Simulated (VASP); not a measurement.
Given:

```xyz
4
Lattice="2.1434 -5.9902 0.0000 2.1434 5.9902 0.0000 0.0000 0.0000 4.2884" Properties=species:S:1:pos:R:3 pbc="T T T"
Sn     2.1434     4.4482     1.0721
Sn     2.1434    -4.4482     3.2163
Se     2.1434     1.7579     1.0721
Se     2.1434    -1.7579     3.2163
```

These are PBE GGA, VASP's PBE PAW potentials (set 64) (plane waves; VASP) values and carry that method's errors. Settings: PREC = Normal, EDIFF = 1E-5, 400 eV cut-off, 7×7×6 Γ-centred mesh, Gaussian smearing of 0.050 eV, potentials Sn Se.

Q: The ions are relaxed. Predict the relaxed structure.

A: 
```xyz
4
Lattice="2.1434 -5.9902 0.0000 2.1434 5.9902 0.0000 0.0000 0.0000 4.2884" Properties=species:S:1:pos:R:3 pbc="T T T"
Sn     2.1434     4.4628     1.0721
Sn     2.1434    -4.4628     3.2163
Se     2.1434     1.7222     1.0721
Se     2.1434    -1.7222     3.2163
```
Space group Cmcm (63), at a tolerance of 0.03 Å.

Q: How much energy does the relaxation gain?

A: The energy (σ→0) changes by -3.1 meV/atom, in 6 ionic steps.

The structure comes from a computed database's SnSe entry (Cmcm); how it stands against other phases isn't given here. This run relaxes the ions in a fixed cell. Symmetry was kept, so distortions that lower it aren't found.
